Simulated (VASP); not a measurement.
# Cd4Te3Se (P-43m) in VASP: single point with PBE0

Aim: the single point of Cd4Te3Se with PBE0.

All numbers are computed with VASP 6.6.1; they aren't measurements. Logs are shortened: lines on timing, memory, paths and dates and some standing lists are left out, and cuts for length are marked.

## (1) The cell of the first run

The structure is cubic, space group P-43m (No. 215). The conventional cell has a = 6.454 Å, b = 6.454 Å, c = 6.454 Å, α = 90.00°, β = 90.00°, γ = 90.00°. Se (site symmetry -43m) has 4 Cd at 2.69 Å within 3.6 Å. Cd (site symmetry 3m) has 1 Se at 2.69 Å and 3 Te at 2.83 Å within 3.6 Å. Te (site symmetry -42m) has 4 Cd at 2.83 Å within 3.7 Å.

## (2) Single point, PBE0

POSCAR reads:

```
Cd4Te3Se
1.0
    6.4541432809      0.0000000000      0.0000000000
    0.0000000000      6.4541432809      0.0000000000
    0.0000000000      0.0000000000      6.4541432809
Se Cd Te
1 4 3
Direct
    0.0000000000      0.0000000000      0.0000000000
    0.7590203984      0.7590203984      0.7590203984
    0.2409796016      0.2409796016      0.7590203984
    0.2409796016      0.7590203984      0.2409796016
    0.7590203984      0.2409796016      0.2409796016
    0.5000000000      0.5000000000      0.0000000000
    0.5000000000      0.0000000000      0.5000000000
    0.0000000000      0.5000000000      0.5000000000
```

INCAR.step1 reads:

```
SYSTEM = Cd4Te3Se
  PREC = Accurate
  ENCUT = 400
  EDIFF = 1E-5
  ISMEAR = 0
  SIGMA = 0.01
  LREAL = .FALSE.
  LASPH = .TRUE.
  NELM = 120
  ALGO = Normal
  ISIF = 2
  LWAVE = .TRUE.
  LCHARG = .FALSE.
  GGA = PE
  NBANDS = 46
  GGA_COMPAT = .FALSE.
```

INCAR.step2 reads:

```
SYSTEM = Cd4Te3Se
  PREC = Accurate
  ENCUT = 400
  EDIFF = 1E-6
  ISMEAR = 0
  SIGMA = 0.01
  LREAL = .FALSE.
  LASPH = .TRUE.
  NELM = 120
  ALGO = Normal
  ISIF = 2
  LWAVE = .FALSE.
  LCHARG = .FALSE.
  GGA = PE
  LHFCALC = .TRUE.
  AEXX = 0.25
  PRECFOCK = Normal
  ISTART = 1
  NBANDS = 46
  GGA_COMPAT = .FALSE.
```

KPOINTS reads:

```
regular mesh
0
G
  2 2 2
  0 0 0
```

Potentials or basis: VASP PAW PBE potentials, release 64 (Se, Cd, Te).

On the command line:

```
cat potpaw_PBE.64/Se/POTCAR potpaw_PBE.64/Cd/POTCAR potpaw_PBE.64/Te/POTCAR > POTCAR
cp INCAR.step1 INCAR
mpirun -np 1 vasp_std > vasp.out
cp INCAR.step2 INCAR
mpirun -np 1 vasp_std > vasp.out
```

OUTCAR:

```text
SYSTEM = Cd4Te3Se
   PREC = Accurate
   ENCUT = 400
   EDIFF = 1E-6
   ISMEAR = 0
   LREAL = .FALSE.
   LASPH = .TRUE.
   NELM = 120
   ISIF = 2
   GGA = PE
   LHFCALC = .TRUE.
   AEXX = 0.25
   PRECFOCK = Normal
   ISTART = 1

 ion  position               nearest neighbor table
   1  0.000  0.000  0.000-   2 2.69   3 2.69   4 2.69   5 2.69
   2  0.759  0.759  0.759-   1 2.69   6 2.83   7 2.83   8 2.83
   3  0.241  0.241  0.759-   1 2.69   6 2.83   7 2.83   8 2.83
   4  0.241  0.759  0.241-   1 2.69   6 2.83   7 2.83   8 2.83
   5  0.759  0.241  0.241-   1 2.69   6 2.83   7 2.83   8 2.83
   6  0.500  0.500  0.000-   2 2.83   3 2.83   4 2.83   5 2.83
   7  0.500  0.000  0.500-   2 2.83   3 2.83   4 2.83   5 2.83
   8  0.000  0.500  0.500-   2 2.83   3 2.83   4 2.83   5 2.83

  LATTYP: Found a simple cubic cell.
 ALAT       =     6.4541432809

  Lattice vectors:

 A1 = (   6.4541432809,   0.0000000000,   0.0000000000)
 A2 = (   0.0000000000,   6.4541432809,   0.0000000000)
 A3 = (   0.0000000000,   0.0000000000,   6.4541432809)

Analysis of symmetry for initial positions (statically):
=====================================================================
 Subroutine PRICEL returns:
 Original cell was already a primitive cell.

 Routine SETGRP: Setting up the symmetry group for a
 simple cubic supercell.

 Subroutine GETGRP returns: Found 24 space group operations
 (whereof 24 operations were pure point group operations)
 out of a pool of 48 trial point group operations.

The static configuration has the point symmetry T_d .

Analysis of symmetry for dynamics (positions and initial velocities):
=====================================================================
 Subroutine PRICEL returns:
 Original cell was already a primitive cell.

 Routine SETGRP: Setting up the symmetry group for a
 simple cubic supercell.

 Subroutine GETGRP returns: Found 24 space group operations
 (whereof 24 operations were pure point group operations)
 out of a pool of 48 trial point group operations.

The dynamic configuration has the point symmetry T_d .

 Subroutine INISYM returns: Found 24 space group operations
 (whereof 24 operations are pure point group operations),
 and found     1 'primitive' translations

----------------------------------------------------------------------------------------

                                     Primitive cell

  volume of cell :     268.8536

  direct lattice vectors                    reciprocal lattice vectors
     6.454143281  0.000000000  0.000000000     0.154939232  0.000000000  0.000000000
     0.000000000  6.454143281  0.000000000     0.000000000  0.154939232  0.000000000
     0.000000000  0.000000000  6.454143281     0.000000000  0.000000000  0.154939232

  length of vectors
     6.454143281  6.454143281  6.454143281     0.154939232  0.154939232  0.154939232

  position of ions in fractional coordinates (direct lattice)
     0.000000000  0.000000000  0.000000000
     0.759020398  0.759020398  0.759020398
     0.240979602  0.240979602  0.759020398
     0.240979602  0.759020398  0.240979602
     0.759020398  0.240979602  0.240979602
     0.500000000  0.500000000  0.000000000
     0.500000000  0.000000000  0.500000000
     0.000000000  0.500000000  0.500000000

  ion indices of the primitive-cell ions
   primitive index   ion index
                 1           1
                 2           2
                 3           3
                 4           4
                 5           5
                 6           6
                 7           7
                 8           8

----------------------------------------------------------------------------------------

 KPOINTS: regular mesh

Automatic generation of k-mesh.
 Grid dimensions read from file:
 generate k-points for:    2    2    2

 Generating k-lattice:

  Cartesian coordinates                     Fractional coordinates (reciprocal lattice)
     0.077469616  0.000000000  0.000000000     0.500000000  0.000000000  0.000000000
     0.000000000  0.077469616  0.000000000     0.000000000  0.500000000  0.000000000
     0.000000000  0.000000000  0.077469616     0.000000000  0.000000000  0.500000000

  Length of vectors
     0.077469616  0.077469616  0.077469616

  Shift w.r.t. Gamma in fractional coordinates (k-lattice)
     0.000000000  0.000000000  0.000000000

 Subroutine IBZKPT returns following result:
 ===========================================

 Found      4 irreducible k-points:

 Following reciprocal coordinates:
            Coordinates               Weight
  0.000000  0.000000  0.000000      1.000000
  0.500000  0.000000  0.000000      3.000000
  0.500000  0.500000  0.000000      3.000000
  0.500000  0.500000  0.500000      1.000000
   k-points           NKPTS =      4   k-points in BZ     NKDIM =      8   number of bands    NBANDS=     46
   number of dos      NEDOS =    301   number of ions     NIONS =      8
   total plane-waves  NPLWV =  74088
   dimension x,y,z NGX =    42 NGY =   42 NGZ =   42
   dimension x,y,z NGXF=    84 NGYF=   84 NGZF=   84
   ions per type =               1   4   3
   NGX,Y,Z   is equivalent  to a cutoff of  10.82, 10.82, 10.82 a.u.
   NGXF,Y,Z  is equivalent  to a cutoff of  21.64, 21.64, 21.64 a.u.
 SYSTEM =  Cd4Te3Se
   PREC   = accura    normal or accurate (medium, high low for compatibility)
   ISTART =      1    job   : 0-new  1-cont  2-samecut
   ICHARG =      0    charge: 1-file 2-atom 10-const
   ISPIN  =      1    spin polarized calculation?
   LNONCOLLINEAR =      F non collinear calculations
   LSORBIT =      F    spin-orbit coupling
   LASPH  =      T    aspherical Exc in radial PAW
   ENCUT  =  400.0 eV  29.40 Ry    5.42 a.u.  10.53 10.53 10.53*2*pi/ulx,y,z
   NELM   =    120;   NELMIN=  2; NELMDL=  0     # of ELM steps
   EDIFF  = 0.1E-05   stopping-criterion for ELM
   LREAL  =      F    real-space projection
   EDIFFG = 0.1E-04   stopping-criterion for IOM
   NSW    =      0    number of steps for IOM
   IBRION =     -1    ionic relax: 0-MD 1-quasi-New 2-CG
   NFREE  =      0    steps in history (QN), initial steepest desc. (CG)
   ISIF   =      2    stress and relaxation
   ISYM   =      3    0-nonsym 1-usesym 2-fastsym
   POTIM  = 0.5000    time-step for ionic-motion
   TEBEG  =    0.0;   TEEND  =   0.0 temperature during run
   PSTRESS=    0.0 pullay stress
   NELECT =      72.0000    total number of electrons
   NUPDOWN=      -1.0000    fix difference up-down
   EMIN   =  10.00;   EMAX   =-10.00  energy-range for DOS
   EFERMI =   0.00;   METHOD = LEGACY
   ISMEAR =     0;   SIGMA  =   0.01  broadening in eV -4-tet -1-fermi 0-gaus
   EFERMI_NEDOS =   21; number of points for ismear=-14 and -15
   IALGO  =     38    algorithm
   IMIX   =      1    mixing-type and parameters
     AMIX     =   0.40;   BMIX     =  1.00
     AMIX_MAG =   1.60;   BMIX_MAG =  1.00
  volume/ion in A,a.u.               =      33.61       226.79
  Fermi-wavevector in a.u.,A,eV,Ry     =   1.055230  1.994095 15.150223  1.113510
  Thomas-Fermi vector in A             =   2.190420
   LORBIT       =      0    0 simple, 1 ext, 2 COOP (PROOUT), +10 PAW based schemes
   GGA     = PE    functional components
   LHFCALC =     T    Hartree Fock is set to
   PRECFOCK=normal    Normal, Fast or Accurate (Low or Medium for compatibility)
   ENCUT4O =  -1.0   cutoff for four orbital integrals eV
   NKREDX  =     1    reduce k-point grid by
   NKREDY  =     1    reduce k-point grid by
   NKREDZ  =     1    reduce k-point grid by
   AEXX    =    0.2500 exact exchange contribution
   HFSCREEN=    0.0000 screening length (either q_TF or 0.3 A-1)
   HFSCREENC=   0.0000 screening length for correlation (either q_TF or 0.3 A-1)
   ENCUTFOCK=  -1.0 apply spherical cutoff to Coloumb kernel
   IVDW    =     0    specifies the selected vdW correction
   LEPSILON=     F    determine dielectric tensor
   LRPA    =     F    only Hartree local field effects (RPA)
 non-spin polarized calculation
 Gauss-broadening in eV      SIGMA  =   0.01
  energy-cutoff  :      400.00
  volume of cell :      268.85
 maximum number of plane-waves:      4945
  NGX = 32; NGY = 32; NGZ = 32

 number of electron      72.0000003 magnetization

 Free energy of the ion-electron system (eV)
  ---------------------------------------------------
  ext. energy  EPLUGINS =         0.00000000
  ---------------------------------------------------
  free energy    TOTEN  =       -27.09531555 eV

  energy without entropy =      -27.09531555  energy(sigma->0) =      -27.09531555

 E-fermi :   0.9852     XC(G=0):  -6.7295

 val. band max:        0.8989514388   @ k =   0.0000   0.0000   0.0000
 cond. band min:       2.9628396073   @ k =   0.0000   0.0000   0.0000
 fundamental gap:      2.0638881685
 Fermi energy:         0.9852006443

 k-point     1 :       0.0000    0.0000    0.0000
  band No.  band energies     occupation
      1     -12.6452      2.00000
      2     -10.8946      2.00000
      3     -10.5505      2.00000
      4     -10.5505      2.00000
      5      -8.5816      2.00000
      6      -8.5816      2.00000
[... 38 lines left out ...]
     45       7.4363      0.00000
     46       7.4363      0.00000

 k-point     2 :       0.5000    0.0000    0.0000
  band No.  band energies     occupation
      1     -12.6296      2.00000
      2     -10.7759      2.00000
      3     -10.6580      2.00000
      4     -10.5535      2.00000
      5      -8.5157      2.00000
      6      -8.5157      2.00000
[... 38 lines left out ...]
     45       8.2210      0.00000
     46       8.2831      0.00000

 k-point     3 :       0.5000    0.5000    0.0000
  band No.  band energies     occupation
      1     -12.6219      2.00000
      2     -10.6592      2.00000
      3     -10.6583      2.00000
      4     -10.6583      2.00000
      5      -8.5156      2.00000
      6      -8.5156      2.00000
[... 38 lines left out ...]
     45       8.1770      0.00000
     46       8.4029      0.00000

 k-point     4 :       0.5000    0.5000    0.5000
  band No.  band energies     occupation
      1     -12.6195      2.00000
      2     -10.6579      2.00000
      3     -10.6579      2.00000
      4     -10.6578      2.00000
      5      -8.5232      2.00000
      6      -8.5232      2.00000
[... 38 lines left out ...]
     45       7.9473      0.00000
     46       8.0800      0.00000

------------------------ aborting loop because EDIFF is reached ----------------------------------------

  FORCE on cell =-STRESS in cart. coord.  units (eV):
  Direction    XX          YY          ZZ          XY          YZ          ZX
  --------------------------------------------------------------------------------------
  -------------------------------------------------------------------------------------
  Total       -0.5591887     -0.5591887     -0.5591887     -0.0000000     -0.0000000     -0.0000000
  in kB       -3.3323695     -3.3323695     -3.3323695     -0.0000000     -0.0000000     -0.0000000
  external PRESSURE =      -3.3323695 kB  Pullay stress =       0.0000000 kB

 VOLUME and BASIS-vectors are now :
 -----------------------------------------------------------------------------
  energy-cutoff  :      400.00
  volume of cell :      268.85
      direct lattice vectors                 reciprocal lattice vectors
     6.454143281  0.000000000  0.000000000     0.154939232  0.000000000  0.000000000
     0.000000000  6.454143281  0.000000000     0.000000000  0.154939232  0.000000000
     0.000000000  0.000000000  6.454143281     0.000000000  0.000000000  0.154939232

 POSITION                                       TOTAL-FORCE (eV/Angst)
 -----------------------------------------------------------------------------------
      0.00000      0.00000      0.00000        -0.000000      0.000000      0.000000
      4.89883      4.89883      4.89883        -0.024864     -0.024864     -0.024864
      1.55532      1.55532      4.89883         0.024864      0.024864     -0.024864
      1.55532      4.89883      1.55532         0.024864     -0.024864      0.024864
      4.89883      1.55532      1.55532        -0.024864      0.024864      0.024864
      3.22707      3.22707      0.00000        -0.000000      0.000000      0.000000
      3.22707      0.00000      3.22707        -0.000000      0.000000      0.000000
      0.00000      3.22707      3.22707        -0.000000      0.000000      0.000000
 -----------------------------------------------------------------------------------
    total drift:                               -0.000017     -0.000020     -0.000023

  FREE ENERGIE OF THE ION-ELECTRON SYSTEM (eV)
  ---------------------------------------------------
  free  energy   TOTEN  =       -27.0953155489 eV

  energy  without entropy=      -27.0953155489  energy(sigma->0) =      -27.09531555
```

It took 12 min on 1 thread of AMD EPYC 7R13 (Zen 3), shared host; peak memory 0.31 GiB.

Results:

| Property | Result |
| --- | --- |
| Free energy | -27.0953 eV |
| Pressure | -0.3 GPa |
| Largest force | 0.043 eV/Å |
| Band gap on the k mesh | 2.06 eV |

Forces on the atoms (eV/Å):
```
Se   0.000  0.000  0.000
Cd  -0.025 -0.025 -0.025
Cd   0.025  0.025 -0.025
Cd   0.025 -0.025  0.025
Cd  -0.025  0.025  0.025
Te   0.000  0.000  0.000
Te   0.000  0.000  0.000
Te   0.000  0.000  0.000
```

Levels at points of the mesh, in eV from the valence-band top:
| k point | band 33 | band 34 | band 35 | band 36 | band 37 | band 38 | band 39 | band 40 |
| --- | --- | --- | --- | --- | --- | --- | --- | --- |
| (0.00, 0.00, 0.00) | -1.81 | 0.00 | 0.00 | 0.00 | 2.06 | 4.10 | 4.10 | 4.34 |
| (0.50, 0.00, 0.00) | -1.30 | -1.30 | -0.91 | -0.91 | 4.53 | 4.58 | 4.89 | 4.97 |
| (0.50, 0.50, 0.00) | -1.05 | -1.05 | -0.69 | -0.55 | 4.49 | 4.82 | 4.98 | 4.98 |
| (0.50, 0.50, 0.50) | -0.65 | -0.65 | -0.53 | -0.53 | 2.90 | 3.63 | 3.63 | 3.63 |

Caveat: the k points lie up to 0.49 Å⁻¹ apart; the PAW data sets were made with another functional, which shifts forces and pressure a little; spin-orbit coupling is left out, which moves the levels of the heavy elements.
